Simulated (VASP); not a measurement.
OSZICAR of a VASP run on PtTe$_{2}$ (1T layered):

### OSZICAR
```
       N       E                     dE             d eps       ncg     rms          rms(c)
DAV:   1     0.924021218923E+02    0.92402E+02   -0.81622E+03  2448   0.101E+03
DAV:   2    -0.131904639091E+02   -0.10559E+03   -0.10373E+03  3121   0.197E+02
DAV:   3    -0.167928434312E+02   -0.36024E+01   -0.35822E+01  2848   0.401E+01
DAV:   4    -0.168411901250E+02   -0.48347E-01   -0.47768E-01  3315   0.501E+00
DAV:   5    -0.168418123029E+02   -0.62218E-03   -0.62303E-03  2883   0.449E-01    0.139E+01
DAV:   6    -0.165371923277E+02    0.30462E+00   -0.24530E+00  2470   0.143E+01    0.899E+00
DAV:   7    -0.164199032852E+02    0.11729E+00   -0.61572E-01  2463   0.802E+00    0.381E+00
DAV:   8    -0.163867486691E+02    0.33155E-01   -0.83335E-02  2624   0.256E+00    0.985E-01
DAV:   9    -0.163859259755E+02    0.82269E-03   -0.87617E-03  2736   0.804E-01    0.481E-01
DAV:  10    -0.163859174917E+02    0.84838E-05   -0.12630E-03  2743   0.284E-01    0.897E-02
DAV:  11    -0.163859682755E+02   -0.50784E-04   -0.21286E-04  2610   0.132E-01    0.272E-02
DAV:  12    -0.163859583209E+02    0.99547E-05   -0.15872E-05  2757   0.285E-02    0.299E-02
DAV:  13    -0.163859484395E+02    0.98814E-05   -0.13650E-06  2828   0.734E-03    0.709E-03
DAV:  14    -0.163859356476E+02    0.12792E-04   -0.23411E-06  2526   0.144E-02    0.232E-03
DAV:  15    -0.163859356813E+02   -0.33686E-07   -0.12232E-07  1319   0.253E-03
   1 F= -.16385936E+02 E0= -.16385936E+02  d E =0.000000E+00
```

Which electronic solver shows in the log?

It is blocked Davidson (ALGO = Normal, or the opening steps of other solvers). The INCAR had ALGO = Normal.

Can the final energy be trusted as converged?

The calculation finished and met its thresholds. It stopped with EDIFF = 1E-7, NELM = 100 (LDA (Ceperley-Alder, Perdew-Zunger), plane waves, VASP's LDA PAW potentials (set 64)).

The compound is PtTe2 in the 1T layered structure. It was relaxed first.
